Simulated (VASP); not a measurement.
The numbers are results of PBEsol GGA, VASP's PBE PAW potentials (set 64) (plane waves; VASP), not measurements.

VASP input:

**KPOINTS**
```
Automatic mesh
0
gamma
  16 16 16
0 0 0
```

INCAR:
```
# general
SYSTEM =NbC
PREC   =Accurate
ENCUT  =520
LREAL  =.False.
LASPH  =.True.

# electronic loop
EDIFF  =1E-7
NELM   =100
ALGO   =Normal   # blocked Davidson
LMAXMIX=4

# smearing
ISMEAR =-5   # tetrahedra, Bloechl

# functional
GGA    =PS   # PBEsol

# ions
ISIF   =2

# output
LWAVE  =.False.
LCHARG =.True.
LORBIT =11
NEDOS  =601   # DOS grid
```

POSCAR:
```
NbC
1.0
  0.0000000000   2.2240795032   2.2240795032
  2.2240795032   0.0000000000   2.2240795032
  2.2240795032   2.2240795032   0.0000000000
Nb C
1 1
Direct
  0.0000000000   0.0000000000   0.0000000000
  0.5000000000   0.5000000000   0.5000000000
```

POTCAR, in this order: Nb_sv C (PBE.64 set). Program: vasp_std.

What VASP printed:

OSZICAR:
```
       N       E                     dE             d eps       ncg     rms          rms(c)
DAV:   1     0.149226578465E+03    0.14923E+03   -0.92907E+03  3496   0.142E+03
DAV:   2    -0.157847887331E+02   -0.16501E+03   -0.15772E+03  3940   0.497E+02
DAV:   3    -0.249048255552E+02   -0.91200E+01   -0.87856E+01  5128   0.940E+01
DAV:   4    -0.254226958765E+02   -0.51787E+00   -0.51346E+00  5044   0.225E+01
DAV:   5    -0.254466564334E+02   -0.23961E-01   -0.23917E-01  5540   0.400E+00    0.133E+01
DAV:   6    -0.219806442315E+02    0.34660E+01   -0.17605E+01  5368   0.376E+01    0.396E+00
DAV:   7    -0.218677522217E+02    0.11289E+00   -0.65193E-01  4576   0.866E+00    0.236E+00
DAV:   8    -0.218585817555E+02    0.91705E-02   -0.11960E-01  4336   0.347E+00    0.466E-01
DAV:   9    -0.218572561388E+02    0.13256E-02   -0.21793E-02  5260   0.107E+00    0.293E-01
DAV:  10    -0.218573141993E+02   -0.58061E-04   -0.11892E-03  4600   0.460E-01    0.791E-02
DAV:  11    -0.218572285759E+02    0.85623E-04   -0.40361E-04  4584   0.151E-01    0.255E-02
DAV:  12    -0.218572349188E+02   -0.63429E-05   -0.25235E-05  5136   0.687E-02    0.484E-03
DAV:  13    -0.218572323314E+02    0.25873E-05   -0.13749E-06  4924   0.108E-02    0.274E-03
DAV:  14    -0.218572315979E+02    0.73352E-06   -0.42639E-07  4192   0.782E-03    0.988E-04
DAV:  15    -0.218572320497E+02   -0.45175E-06   -0.59040E-08  2352   0.227E-03    0.113E-04
DAV:  16    -0.218572321107E+02   -0.60982E-07   -0.98844E-09  2180   0.136E-03
   1 F= -.21857232E+02 E0= -.21857232E+02  d E =0.000000E+00
```

### OUTCAR
```
------------------------ aborting loop because EDIFF is reached ----------------------------------------
  FORCE on cell =-STRESS in cart. coord.  units (eV):
  Direction    XX          YY          ZZ          XY          YZ          ZX
  --------------------------------------------------------------------------------------
  Total       -0.0042091     -0.0042091     -0.0042091     -0.0000000     -0.0000000      0.0000000
  in kB       -0.3064883     -0.3064883     -0.3064883     -0.0000000     -0.0000000      0.0000000
  external PRESSURE =      -0.3064883 kB  Pullay stress =       0.0000000 kB
  volume of cell :       22.00
      direct lattice vectors                 reciprocal lattice vectors
     0.000000000  2.224079503  2.224079503    -0.224812107  0.224812107  0.224812107
     2.224079503  0.000000000  2.224079503     0.224812107 -0.224812107  0.224812107
     2.224079503  2.224079503  0.000000000     0.224812107  0.224812107 -0.224812107
  FREE ENERGIE OF THE ION-ELECTRON SYSTEM (eV)
  ---------------------------------------------------
  free  energy   TOTEN  =       -21.8572321107 eV

  energy  without entropy=      -21.8572321107  energy(sigma->0) =      -21.85723211

 total charge

# of ion       s       p       d       tot
------------------------------------------
    1        2.170   6.088   2.416  10.674
    2        0.876   1.534   0.000   2.410
--------------------------------------------------
tot          3.046   7.622   2.416  13.084
```
(Selected blocks of OUTCAR.)

### OUTCAR
```
 val. band max:       12.9100608567   @ k =   0.0625   0.0625   0.0000

 cond. band min:      12.6989213224   @ k =   0.1875   0.0625   0.0000


 Fermi energy:        12.7000607162

 k-point     1 :       0.0000    0.0000    0.0000
  band No.  band energies     occupation
      1     -42.9359      2.00000
      2     -18.6605      2.00000
      3     -18.6605      2.00000
      4     -18.6605      2.00000
      5      -0.8304      2.00000
      6      11.3165      2.00000
      7      11.3165      2.00000
      8      11.3165      2.00000
      9      12.4600      2.00000
     10      12.4600      1.94262
     11      12.4600      2.50491
     12      13.0342      0.00000

 k-point     2 :       0.0625    0.0000    0.0000
  band No.  band energies     occupation
      1     -42.9315      2.00000
      2     -18.6971      2.00000
      3     -18.6638      2.00000
      4     -18.6638      2.00000
      5      -0.7276      2.00000
      6      10.8537      2.00000
      7      11.1545      2.00000
      8      11.1545      2.00000
      9      11.8575      2.00000
     10      11.8575      2.09808
     11      12.7265      0.17253
     12      14.0005      0.00000

 k-point     3 :       0.1250    0.0000    0.0000
  band No.  band energies     occupation
      1     -42.9191      2.00000
      2     -18.8002      2.00000
      3     -18.6734      2.00000
      4     -18.6734      2.00000
      5      -0.4293      2.00000
      6       9.9615      2.00000
      7      10.3646      2.00000
      8      10.3646      2.00000
      9      11.9264      2.00000
     10      11.9264      2.00000
     11      13.1054      0.00000
     12      15.3149      0.00000

 k-point     4 :       0.1875    0.0000    0.0000
  band No.  band energies     occupation
      1     -42.9005      2.00000
      2     -18.9515      2.00000
      3     -18.6876      2.00000
      4     -18.6876      2.00000
      5       0.0376      2.00000
      6       8.9565      2.00000
...
```

For a metal the tetrahedron method with Blöchl corrections gives inexact stress and forces.

The compound is NbC in the rock salt structure. It was relaxed first. The electron count is odd and the run is not spin-polarised, which forces a metal.
